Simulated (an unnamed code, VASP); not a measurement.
# PtSe2: VASP beside the unnamed code

One calculation is typed for both programs; each brings its own data sets. How far apart do they land? The cell is generated by rule, not measured, and may not be a known phase. The cell is taken from a series of runs on this material, whose earlier steps may have relaxed, scaled, displaced or heated it; both programs get it as it stands.

Program: the unnamed code. Level of theory: plane waves, with VASP 6.6.1 beside it; PBEsol. Results are calculated unless marked as measured.

The structure was built from a prototype and need not be the compound's stable phase.

### Step 1. The starting structure

It takes space group Fm-3m (No. 225, cubic). Conventional cell: a = 6.196 Å, b = 6.196 Å, c = 6.196 Å, α = 90.00°, β = 90.00°, γ = 90.00°. Nearest to Pt lie 8 Se at 2.68 Å. Se has 4 Pt at 2.68 Å nearest. Farther neighbours and most contacts between anions are not listed.

### Step 2. VASP: relaxation of cell and atoms, PBEsol, pair 1

The relaxed volume is the usual yardstick between codes: in a stiff, nearly cubic crystal its relative difference is about their pressure difference at one cell divided by the bulk modulus.

Lines of VASP's logs that name or quote its potential files are left out.

INCAR reads:

```
SYSTEM = PtSe2
PREC = Accurate
ENCUT = 500
EDIFF = 1E-07
NELM = 120
ISMEAR = 0
SIGMA = 0.1
LREAL = .FALSE.
ALGO = Normal
GGA = PS
NBANDS = 17
LASPH = .TRUE.
LORBIT = 11
LWAVE = .FALSE.
LCHARG = .FALSE.
ISIF = 3
IBRION = 2
NSW = 80
EDIFFG = -0.005
GGA_COMPAT = .FALSE.
NELMIN = 4
KPAR = 2
```

POSCAR reads:

```
PtSe2
1.0
    0.0000000000      3.0982300000      3.0982300000
    3.0982300000      0.0000000000      3.0982300000
    3.0982300000      3.0982300000      0.0000000000
Pt Se
1 2
Direct
    0.0000000000      0.0000000000      0.0000000000
    0.2500000000      0.2500000000      0.2500000000
    0.7500000000      0.7500000000      0.7500000000
```

KPOINTS reads:

```
Automatic mesh
0
Gamma
12 12 12
0 0 0
```

PAW data sets: Pt and Se (PBE family, release 64).

Launch:

```
$ mpirun -np 2 vasp_std
```

Numbers of over 12 decimals in the logs are rounded to 6 here.

Output:

```text
[banner, memory and clock lines left out]
running    2 mpi-ranks, on    1 nodes
 distrk:  each k-point on    1 cores,    2 groups
 distr:  one band on    1 cores,    1 groups

 POSCAR found type information on POSCAR PtSe
 POSCAR found :  2 types and       3 ions
|                                                                             |
|               ----> ADVICE to this user running VASP <----                  |
|                                                                             |
|     You enforced a specific xc type in the INCAR file but a different       |
|     [... a line on the potential file left out ...]
|     I HOPE YOU KNOW WHAT YOU ARE DOING!                                     |
|                                                                             |

 LDA part: xc-table for (Slater+PW92), standard interpolation
 POSCAR, INCAR and KPOINTS ok, starting setup
 FFT: planning ... GRIDC
 FFT: planning ... GRID_SOFT
 FFT: planning ... GRID
 WAVECAR not read
 entering main loop
       N       E                     dE             d eps       ncg     rms          rms(c)
DAV:   1     0.105200989852E+03    0.10520E+03   -0.99290E+03  2504   0.111E+03
DAV:   2    -0.101914056251E+02   -0.11539E+03   -0.11217E+03  3097   0.216E+02
DAV:   3    -0.150282837009E+02   -0.48369E+01   -0.47821E+01  2874   0.439E+01
DAV:   4    -0.150683734014E+02   -0.40090E-01   -0.40038E-01  3045   0.429E+00
DAV:   5    -0.150687977933E+02   -0.42439E-03   -0.42437E-03  2984   0.424E-01    0.128E+01
DAV:   6    -0.148143646764E+02    0.25443E+00   -0.47918E+00  2521   0.170E+01    0.984E+00
DAV:   7    -0.145371045635E+02    0.27726E+00   -0.95962E-01  2541   0.888E+00    0.491E+00
DAV:   8    -0.145247099619E+02    0.12395E-01   -0.84588E-02  2628   0.169E+00    0.944E-01
DAV:   9    -0.145202828536E+02    0.44271E-02   -0.10597E-02  2753   0.868E-01    0.330E-01
DAV:  10    -0.145200590592E+02    0.22379E-03   -0.19550E-03  2652   0.240E-01    0.442E-02
DAV:  11    -0.145200464940E+02    0.12565E-04   -0.10633E-04  2956   0.824E-02    0.171E-02
DAV:  12    -0.145200483709E+02   -0.18769E-05   -0.12428E-05  2594   0.294E-02    0.878E-03
DAV:  13    -0.145200478952E+02    0.47570E-06   -0.32436E-06  2881   0.148E-02    0.174E-03
DAV:  14    -0.145200479537E+02   -0.58489E-07   -0.15448E-07  2079   0.247E-03
   1 F= -.14520048E+02 E0= -.14511103E+02  d E =-.145200E+02
 curvature:   0.00 expect dE= 0.000E+00 dE for cont linesearch  0.000E+00
 trial: gam= 0.00000 g(F)=  0.516E-48 g(S)=  0.188E-03 ort = 0.000E+00 (trialstep = 0.100E+01)
 search vector abs. value=  0.188E-03
 bond charge predicted
       N       E                     dE             d eps       ncg     rms          rms(c)
DAV:   1    -0.145215155528E+02   -0.14677E-02   -0.26253E-02  2463   0.129E+00    0.259E-01
DAV:   2    -0.145205912948E+02    0.92426E-03   -0.96030E-03  2526   0.820E-01    0.222E-01
DAV:   3    -0.145200764944E+02    0.51480E-03   -0.14443E-03  2597   0.327E-01    0.660E-02
DAV:   4    -0.145200194251E+02    0.57069E-04   -0.30463E-04  2582   0.925E-02    0.207E-02
DAV:   5    -0.145200191882E+02    0.23694E-06   -0.81830E-06  2618   0.219E-02    0.166E-02
DAV:   6    -0.145200192046E+02   -0.16373E-07   -0.17704E-06  2913   0.101E-02    0.850E-04
DAV:   7    -0.145200191963E+02    0.82719E-08   -0.62760E-08  1522   0.211E-03
   2 F= -.14520019E+02 E0= -.14511028E+02  d E =0.287574E-04
 trial-energy change:    0.000029  1 .order    0.000024   -0.000188    0.000237
 step:   0.4275(harm=  0.4429)  dis= 0.00000  next Energy=   -14.520088 (dE=-0.399E-04)
 bond charge predicted
       N       E                     dE             d eps       ncg     rms          rms(c)
DAV:   1    -0.145205749552E+02   -0.55575E-03   -0.86047E-03  2458   0.737E-01    0.148E-01
DAV:   2    -0.145202723783E+02    0.30258E-03   -0.31774E-03  2530   0.470E-01    0.126E-01
DAV:   3    -0.145201033676E+02    0.16901E-03   -0.47261E-04  2590   0.188E-01    0.370E-02
DAV:   4    -0.145200865999E+02    0.16768E-04   -0.10181E-04  2571   0.529E-02    0.114E-02
DAV:   5    -0.145200866332E+02   -0.33264E-07   -0.29166E-06  2615   0.133E-02    0.955E-03
DAV:   6    -0.145200871146E+02   -0.48146E-06   -0.56065E-07  2910   0.550E-03    0.533E-04
DAV:   7    -0.145200871325E+02   -0.17897E-07   -0.26447E-08  1329   0.139E-03
   3 F= -.14520087E+02 E0= -.14511122E+02  d E =-.391789E-04
 curvature:  -0.22 expect dE=-0.352E-07 dE for cont linesearch -0.352E-07
 trial: gam=-0.02824 g(F)=  0.134E-46 g(S)=  0.159E-06 ort = 0.548E-05 (trialstep = 0.885E+00)
 search vector abs. value=  0.235E-09
 reached required accuracy - stopping structural energy minimisation
```

From OUTCAR (step 2):

```text
ion  position               nearest neighbor table
   1  0.000  0.000  0.000-   3 2.68   3 2.68   3 2.68   2 2.68   3 2.68   2 2.68   2 2.68   2 2.68

  LATTYP: Found a face centered cubic cell.
 ALAT       =     6.1964600000

 Subroutine GETGRP returns: Found 48 space group operations
 (whereof 48 operations were pure point group operations)

The static configuration has the point symmetry O_h .

 Found     72 irreducible k-points:

   k-points           NKPTS =     72   k-points in BZ     NKDIM =     72   number of bands    NBANDS=     17

   dimension x,y,z NGX =    32 NGY =   32 NGZ =   32
   dimension x,y,z NGXF=    64 NGYF=   64 NGZF=   64

   ENCUT  =  500.0 eV  36.75 Ry    6.06 a.u.   7.99  7.99  7.99*2*pi/ulx,y,z

   NELECT =      22.0000    total number of electrons

 k-points in reciprocal lattice and weights: Automatic mesh
   0.00000000  0.00000000  0.00000000       0.001
   0.08333333  0.00000000  0.00000000       0.005
   0.16666667  0.00000000  0.00000000       0.005
   0.25000000  0.00000000  0.00000000       0.005
   0.33333333  0.00000000  0.00000000       0.005
   0.41666667  0.00000000  0.00000000       0.005
   0.50000000  0.00000000  0.00000000       0.002
   0.08333333  0.08333333  0.00000000       0.003
   0.16666667  0.08333333  0.00000000       0.014
[...]
-0.33333333  0.50000000  0.16666667       0.007
  -0.25000000  0.50000000  0.25000000       0.003

 average (electrostatic) potential at core
       1 -67.6931       2 -52.6361       3 -52.6361

 E-fermi :   7.2527

 k-point     1 :       0.0000    0.0000    0.0000
  band No.  band energies     occupation
    ...
      6       3.0886      2.00000
      7       3.0886      2.00000
      8       5.8451      2.00000
      9       5.8451      2.00000
     10       5.8451      2.00000
     11       7.3057      0.45358
     12       7.3057      0.45357
     13       7.3057      0.45357
     14       8.9173      0.00000
     15      10.2465      0.00000
    ...

 k-point     2 :       0.0833    0.0000    0.0000
  band No.  band energies     occupation
    ...
      9       5.7416      2.00000
     10       5.7416      2.00000
     11       7.1063      1.96167
     12       7.2660      0.85175
     13       7.2660      0.85174
     14       9.2717      0.00000
     15      10.4784      0.00000
     16      10.4784      0.00000
     17      10.6477      0.00000

 k-point     3 :       0.1667    0.0000    0.0000
  band No.  band energies     occupation
    ...
      9       5.4101      2.00000
     10       5.4101      2.00000
     11       6.5841      2.00000
     12       7.2393      1.15058
     13       7.2393      1.15058
     14       9.7751      0.00000
     15      11.0848      0.00000
     16      11.0848      0.00000
     17      11.7159      0.00000

  Total        0.0018172      0.0018172      0.0018172     -0.0000000     -0.0000000      0.0000000
  in kB        0.0488847      0.0488847      0.0488847     -0.0000000     -0.0000000      0.0000000
  external PRESSURE =       0.0488847 kB  Pullay stress =       0.0000000 kB

  energy-cutoff  :      500.00
  volume of cell :       59.56
      direct lattice vectors                 reciprocal lattice vectors
     0.000000000  3.099560577  3.099560577    -0.161313189  0.161313189  0.161313189
     3.099560577 -0.000000000  3.099560577     0.161313189 -0.161313189  0.161313189
     3.099560577  3.099560577  0.000000000     0.161313189  0.161313189 -0.161313189

 POSITION                                       TOTAL-FORCE (eV/Angst)
 -----------------------------------------------------------------------------------
      0.00000      0.00000      0.00000        -0.000000     -0.000000     -0.000000
      1.54978      1.54978      1.54978        -0.000000     -0.000000      0.000000
      4.64934      4.64934      4.64934         0.000000      0.000000     -0.000000
 -----------------------------------------------------------------------------------
    total drift:                                0.000000     -0.000000      0.000000

  FREE ENERGIE OF THE ION-ELECTRON SYSTEM (eV)
  ---------------------------------------------------
  free  energy   TOTEN  =       -14.5200871325 eV

  energy  without entropy=      -14.5021574197  energy(sigma->0) =      -14.51112228

 reached required accuracy - stopping structural energy minimisation

 total charge
# of ion       s       p       d       tot
------------------------------------------
    1        0.563   0.544   8.071   9.179
    2        1.547   2.084   0.070   3.700
    3        1.547   2.084   0.070   3.700
--------------------------------------------------
tot          3.657   4.711   8.211  16.579

[... 3 further parts left out ...]
```

CONTCAR:

```
PtSe2
   1.00000000000000
     0.0000000000000000    3.0995605772555823    3.0995605772555823
     3.0995605772555823   -0.0000000000000000    3.0995605772555823
     3.0995605772555823    3.0995605772555823    0.0000000000000000
  Pt              Se
     1     2
Direct
     0.0000000000000000    0.0000000000000000    0.0000000000000000
     0.2500000000000000    0.2500000000000000    0.2500000000000000
     0.7500000000000000    0.7500000000000000    0.7500000000000000
```

The run keeps the 48 symmetry operations of its start, so it cannot find a distortion of lower symmetry.

### Step 3. The unnamed code: relaxation of cell and atoms, PBEsol, pair 1

The unnamed code runs on its default PAW (the set named soft_2) files.

The same cell, functional, mesh and smearing now go to the unnamed code, which takes its cutoff from its data sets.

input.yaml reads:

```yaml
crystal:
  lattice:
    - [0.0, 3.09823, 3.09823]
    - [3.09823, 0.0, 3.09823]
    - [3.09823, 3.09823, 0.0]
  atoms:
    - { symbol: Pt, position: [0.0, 0.0, 0.0] }
    - { symbol: Se, position: [0.25, 0.25, 0.25] }
    - { symbol: Se, position: [0.75, 0.75, 0.75] }
kpoints:
  mp_grid: { grid: [12, 12, 12] }
hamiltonian:
  xc: pbesol
scf:
  occupations: { method: gaussian, width: 0.1 }
output:
  forces: true
  stress: true
  eigenvalues: true
  write_density: true
  write_potential: true
  elf: true
  volumetric_format: npy
relax:
  adjacent_minimum: "off"
  f_tol: 0.005
  max_steps: 80
  cell: { stress_tol: 0.05 }
```

Launch:

```
$ dft run input.yaml --threads 4 --pin off --max-ram 7168MiB --backend cpu --events-out ev --progress --plain --runs-dir out
```

Output:

```text
Engine: dft, aarch64-unknown-linux-gnu
Pseudopotentials: kind: paw
Pseudopotential: Pt, paw, valence charge 18, recommended cutoff 420 eV (normal), Pt.paw
Pseudopotential: Se, paw, valence charge 16, recommended cutoff 420 eV (normal), Se.paw
Functional definition: PBEsol
  exchange = pbesol_x
  correlation = pbesol_c
Crystal: 3 atoms, lattice volume = 59.480 Å³
Basis set: ecut = 420 eV, 1211 PW (Γ), exchange–correlation on 60×60×60 points (8 copies of the dense FFT grid, shifted against one another)
Bands: 30, of which v1, the nominal top of the filled ones, is band 25 counted from 1 (24 counted from 0)
Symmetry: 48 space group operations
Space group: Fm-3m (ITA 225), of the structure as read, at distance tolerance 3.9e-5 Å
k-points: 72 of 1728
Non-local potential: Pt, projectors of the file, l = 0: 3, l = 1: 2, l = 2: 2, l = 3: 1
Non-local potential: Se, projectors of the file, l = 0: 2, l = 1: 2, l = 2: 3, l = 3: 1
PAW form: soft (Blöchl's): semilocal exchange-correlation on the pseudo side does not see the compensation charge
PAW frozen core: Pt, regenerated for the run's functional, and the local potential with it (the file was generated under x = pbe(κ = 0.804, μ = 0.219515), c = pbe(β = 0.066725))
PAW frozen core: Se, regenerated for the run's functional, and the local potential with it (the file was generated under x = pbe(κ = 0.804, μ = 0.219515), c = pbe(β = 0.066725))
PAW one-centre angular grid: Pt, 590 points (default); XC on 64 Gauss nodes
PAW one-centre angular grid: Se, 590 points (default); XC on 64 Gauss nodes
Initial density: superposition of atomic densities (neutral atoms: chi_scale 0, normalization atom), corrected by the library's trained network
Initial wavefunctions: pseudopotential atomic-orbital guess
Functional: x = pbesol(κ = 0.804, μ = 0.123457), c = pbesol(β = 0.046)
SCF iter   1: F=—  HF=-23232.083837 eV  |F-HF|=—  |Δ(HF+E_count)|=         —  Δρ=7.55e-3  dr2=3.23e-2  ethr=1.77e-3  ⟨swp⟩=5.2  Hψ=8098  notcnv=0
preconditioner: auto → LDOS  [metal: Δε(μ)=0.002 eV  Ē_g=9.485 eV  σ=0.100 eV  W_gap=0.01  n_scr=14 (ndim 8)  ℏωp=22.6 eV  f_vac=0.066  D(μ)=3.45/eV (n_scr^D=26)  β→1.0]
SCF iter   2: F=—  HF=-23232.077493 eV  |F-HF|=—  |Δ(HF+E_count)|=   6.34e-3  Δρ=2.35e-3  dr2=3.98e-3  ethr=6.45e-5  ⟨swp⟩=2.8  Hψ=4779  notcnv=0  defer=10
SCF iter   3: F=—  HF=-23232.076229 eV  |F-HF|=—  |Δ(HF+E_count)|=   1.26e-3  Δρ=1.12e-3  dr2=1.07e-3  ethr=7.96e-6  ⟨swp⟩=2.0  Hψ=3899  notcnv=0  defer=10
SCF iter   4: F=—  HF=-23232.075909 eV  |F-HF|=—  |Δ(HF+E_count)|=   3.20e-4  Δρ=7.74e-4  dr2=4.37e-4  ethr=2.14e-6  ⟨swp⟩=2.1  Hψ=3150  notcnv=0  defer=10
SCF iter   5: F=—  HF=-23232.075829 eV  |F-HF|=—  |Δ(HF+E_count)|=   8.04e-5  Δρ=2.01e-4  dr2=3.35e-5  ethr=8.75e-7  ⟨swp⟩=2.0  Hψ=2539  notcnv=0  defer=10
SCF iter   6: F=—  HF=-23232.075829 eV  |F-HF|=—  |Δ(HF+E_count)|=   3.30e-7  Δρ=5.48e-5  dr2=2.55e-6  ethr=6.69e-8  ⟨swp⟩=1.7  Hψ=2240  notcnv=0  defer=10
SCF iter   7: F=-23232.075829 eV  HF=-23232.075829 eV  |F-HF|=1.79e-8  |Δ(HF+E_count)|=   2.61e-7  Δρ=6.71e-6  dr2=3.69e-8  ethr=2.00e-10  ⟨swp⟩=7.2  Hψ=13786  notcnv=0
SCF 1 converged in 7 iterations: F = -23232.075829 eV  dr2 = 3.69e-8
  greatest PAW one-centre occupation: 1.000 electrons in one spin orbital (limit 2), on the Se atom at site 2 (counted from 0), in its partial waves of l = 2
relax step   1: F+E_penalty+E_count = -23232.07582856 eV  Δ(F+E_penalty+E_count) = +0.000e0 eV  max|allowed force component| = 1.850e-17 eV/Å  Δτ_max = 0.0000 Å  P = +0.127 GPa  Ω = 59.480 Å³  (7 SCF iters, dr2 threshold 1.00e-7 eV, accepted)
[...]
relax step   2: F+E_penalty+E_count = -23232.07579919 eV  Δ(F+E_penalty+E_count) = +2.937e-5 eV  max|allowed force component| = 2.660e-17 eV/Å  Δτ_max = 0.0000 Å  P = -0.141 GPa  Ω = 59.609 Å³  energy of the carried Pulay correction = -2.341e-5 eV  (5 SCF iters, dr2 threshold 4.01e-8 eV, rejected (line search))
[...]
relax step   3: F+E_penalty+E_count = -23232.07584164 eV  Δ(F+E_penalty+E_count) = -1.308e-5 eV  max|allowed force component| = 6.206e-17 eV/Å  Δτ_max = 0.0000 Å  P = -0.000 GPa  Ω = 59.541 Å³  energy of the carried Pulay correction = -1.106e-5 eV  (7 SCF iters, accepted)
[...]
relax step   4: F+E_penalty+E_count = -23232.07585489 eV  Δ(F+E_penalty+E_count) = -1.325e-5 eV  max|allowed force component| = 4.703e-17 eV/Å  Δτ_max = 0.0000 Å  P = -0.000 GPa  Ω = 59.541 Å³  stress off target by 3.22e-4 GPa  SCF on the basis re-selected at this cell (its energy is not comparable with the rows above)  (3 SCF iters)
basis re-selected at this cell: Δ(F+E_penalty+E_count) = -1.325e-5 eV, ΔP = -0.000 GPa vs the last step (what re-selecting the basis moved, of the pressure what is left beyond the Pulay correction that the steps carried, after the strain that the cell walked since its last selection, with what the two solves' SCF thresholds leave and, on support functions, any second-order correction that the steps lacked; it is no m [...]
SCF converged after 3 iterations
Free energy (F): -23232.075855 eV
Harris-Foulkes:  -23232.075855 eV  (|F-HF|=1.46e-11)
Internal energy: -23232.058005 eV  (E = F + TS)
E sigma→0 (E₀):  -23232.066930 eV
Entropy (-TS):   -0.017849 eV (-5.950 meV/atom)
Fermi energy:    14.188267 eV
--- Per-component energies (eV) ---
  E_band       = -938.133441
  E_kinetic    = 872.394216
  E_local      = -6394.903741  (includes V_loc(G=0)·N_el)
  E_nonlocal   = -978.089982
  E_hartree    = 2959.616836
  E_xc         = -466.262653
  E_vxc        = -497.560852  (∫ρ·V_xc dr)
  E_paw        = -13053.920398  (= ΣΔE_a)
  E_vpaw       = 140.794394  (= ΣTr[D̂ρ^β])
  E_aug_tail   = -0.000952  (compensation charges beyond the density's cutoff)
  E_ewald      = -6173.195213
  E_core_change = 2.303882  (= ΣΔE_core)
  E_smearing   = -0.017849  (= −TS)
  E_closure    = -0.000000  (closes the sum)
  Σ components = -23232.075855   (vs F -23232.075855, Δ=0.00e0)
--- Forces (eV/Å), atoms counted from 1 ---
  atom   1  Pt    -0.00000000     0.00000000     0.00000000
  atom   2  Se    -0.00000000    -0.00000000    -0.00000000
  atom   3  Se     0.00000000     0.00000000     0.00000000
  max |Σ_I F_I| component: 8.67e-18 eV/Å
--- Stress (GPa, compression-positive) ---
       -0.000322      -0.000000      -0.000000
        0.000000      -0.000322       0.000000
        0.000000       0.000000      -0.000322
  P = ⅓ Tr σ = -0.0003 GPa (-0.003 kbar)
--- Band table (eV; the first three rows and the last of 72) ---
  k-point 0: bands = [... 21 lower, 12.7750, 12.7750, 12.7750, 14.2442, 14.2442, 14.2442, 15.8591, 17.1881, ... 1 higher]
  k-point 1: bands = [... 21 lower, 12.1669, 12.6722, 12.6722, 14.0435, 14.2039, 14.2039, 16.2131, 17.4204, ... 1 higher]
  k-point 2: bands = [... 21 lower, 11.0377, 12.3421, 12.3421, 13.5201, 14.1763, 14.1763, 16.7173, 18.0280, ... 1 higher]
  k-point 71: bands = [... 21 lower, 10.3174, 11.0109, 12.5695, 12.5695, 14.2678, 16.0005, 16.9025, 18.9574, ... 1 higher]
--- Relaxed structure (3 steps of the walk, 2 accepted, 1 SCFs on fresh bases) ---
  F+E_penalty+E_count = -23232.07585489 eV   max|allowed force component| = 4.703e-17 eV/Å   (the final SCF, on the basis selected at the relaxed cell)
  cell:  # Å, volume = 59.5410 Å³
    - [0, 3.099289, 3.099289]
    - [3.099289, 0, 3.099289]
    - [3.099289, 3.099289, 0]
  atoms:
    - { symbol: Pt, position: [0, 0, 0] }
    - { symbol: Se, position: [0.25, 0.25, 0.25] }
    - { symbol: Se, position: [0.750000, 0.750000, 0.750000] }
```

The job ended after 7.7 s (4 threads of Arm Neoverse V1, shared host; peak memory 0.51 GiB).

The column dr2 measures how far the density is from self-consistency, as an energy; F and HF (Harris–Foulkes) agree once it is small.

### Step 4. Comparison

Known differences besides the potentials themselves: the data sets hold 50 valence electrons in the unnamed code (on its default PAW (the set named soft_2) files) and 22 in VASP; the cutoff is 420 eV in the unnamed code and 500 eV in VASP; the unnamed code makes its cores anew for this functional, VASP keeps those of its PBE data sets; the unnamed code adds a Pulay correction to the stress that steers its cell, VASP none. Total energies have different zeros and are not compared.

Compared:

```csv
quantity,unnamed code,VASP,difference
volume (Å³),59.54,59.56,-0.03 %
"edge a after relaxation, in the typed setting (Å)",4.383,4.383,-0.01 %
```

[end of part 1 of 2]

[Lines on the potential files, build, host, timing and source positions are cut from VASP's logs without a mark.]

[Logs are printed without paths, hosts, clocks, repeated set-up lines and the standing remarks that a program may print on its own settings, such as how far it seeks lower states.]

[Hosts, paths, dates, database ids (printed as entryN), source tags and the programs' standing remarks are cut or masked in the printed files.]

[VASP runs that did not converge can be left out without a line of their own.]
